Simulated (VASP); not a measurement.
# CH₂IBr: constrained molecular dynamics

CH₂IBr, molecule in box, 5 atoms in the cell. PBE, constrained or biased molecular dynamics; PAW potentials Br, C, I, H (PBE set).

Held coordinates: R 2 3.

## Input

INCAR:
```
PREC     = Normal         # precision mode
EDIFF    = 1E-5           # SCF threshold, eV
LREAL    = False          # projectors in reciprocal space
ALGO     = Normal         # electronic algorithm
NELMIN   = 4            
ISYM     = 0            
LWAVE    = False          # write WAVECAR
LCHARG   = False          # write CHGCAR
IBRION   = 0              # ionic algorithm
ISIF     = 2              # what is computed and relaxed
TEBEG    = 400          
POTIM    = 1.0            # step
RANDOM_SEED= 447625 0 0   
ENCUT    = 400            # plane-wave cutoff, eV
ISMEAR   = 0              # smearing method
SIGMA    = 0.02           # smearing width, eV
MDALGO   = 2            
SMASS    = 0            
LBLUEOUT = True         
NSW      = 40             # ionic steps
```

KPOINTS:
```
k-points
0
Gamma
  1 1 1
```

ICONST:
```
R 2 3 0
R 2 1 7
A 3 2 1 7
M 2 3 1 7
P 2 3 2 1 7
W 2 3 2.55 9 14 7
cX 2 7
X 3 7
```

POSCAR:
```
H2CIBr
1.0
    9.5000000000      0.0000000000      0.0000000000
    0.0000000000      8.0000000000      0.0000000000
    0.0000000000      0.0000000000      8.5000000000
Br C I H
1 1 1 2
Direct
    0.3298947400      0.4661750000      0.5395882300
    0.5230736900      0.4877750000      0.4764705900
    0.6701052600      0.3801500000      0.6355058800
    0.5473157900      0.6198500000      0.4680353000
    0.5356947400      0.4247250100      0.3644941200
```

Commands:
```
cat potpaw_PBE.64/Br/POTCAR potpaw_PBE.64/C/POTCAR potpaw_PBE.64/I/POTCAR potpaw_PBE.64/H/POTCAR > POTCAR
mpirun -np 1 vasp_gam > vasp.out
```

## Result

- Mean force dA/dxi (eV per unit): -0.04

The thermostat is set to 400 K; after its first fifth the run averages 461 K.

The constraints are off by 5.0e-06 at most, with SHAKETOL = 1e-05.

ICONST:
```
R 2 3 0
R 2 1 7
A 3 2 1 7
M 2 3 1 7
P 2 3 2 1 7
W 2 3 2.55 9 14 7
cX 2 7
X 3 7
```

REPORT:
```
MDALGO =   2
               SCALING =       0
                 CNEXP =     9.000   14.000
           EQUI_REGIME =      0
          SHAKEMAXITER =      1000
              SHAKETOL =   0.100000E-04
          SHAKETOLSOFT =   0.100000E-04
              SHAKESCA =    2.00000000
           RANDOM_SEED =            447625                0                0

   original number of atomic DOF:         12
   number of independent constraints:      1
   number of active DOF:                  11

========================================
         MD step No.       1
========================================

  Atomic velocities initialized by STEP_tb

  >Monit_coord
   mc> R          1.91980
   mc> A          1.99755
   mc> M          1.09848
   mc> P          1.10739
   mc> W          0.87390
   mc> cX         4.96920
   mc> X          0.67011

  SHAKE converged in   12 steps

  >Const_coord
   cc> R    2.12597   2.12596 -0.469446E-05

  >Blue_moon
        lambda        |z|^(-1/2)    GkT           |z|^(-1/2)*(lambda+GkT)
   b_m>  0.109282E+02  0.331248E+01 -0.149349E-13  0.361995E+02

  >Energies
                    E_tot             E_pot             E_kin               EPS                ES
[... 57 lines left out ...]
   mc> M          1.26660
   mc> P          1.08559
   mc> W          0.87390
   mc> cX         5.02331
   mc> X          0.66339

  SHAKE converged in    9 steps

  >Const_coord
   cc> R    2.12597   2.12597  0.271776E-05

  >Blue_moon
        lambda        |z|^(-1/2)    GkT           |z|^(-1/2)*(lambda+GkT)
   b_m> -0.788128E+00  0.331248E+01 -0.195425E-13 -0.261065E+01

  >Energies
                    E_tot             E_pot             E_kin               EPS                ES
   e_b>   -0.18814283E+02   -0.18675968E+02    0.98313517E-01    0.12380856E-01   -0.24846171E+00

  >Temperature
               T_sim     T_inst
   tmprt>    400.000    207.432

  >Thermostat:
           s(n+1) sdot(n+1)      s(n)   sdot(n)        Qs
   s_b>  -0.63084   0.02171  -0.65529   0.02718   0.00358

           RANDOM_SEED =            447625               30                0
```

Limits: the run is only 0.04 ps long, so its averages are rough.

VASP 6.6.1 took 132 s on 1 core (Intel Xeon Platinum 8124M @ 3.00GHz (Skylake/Cascade Lake)), a shared host.
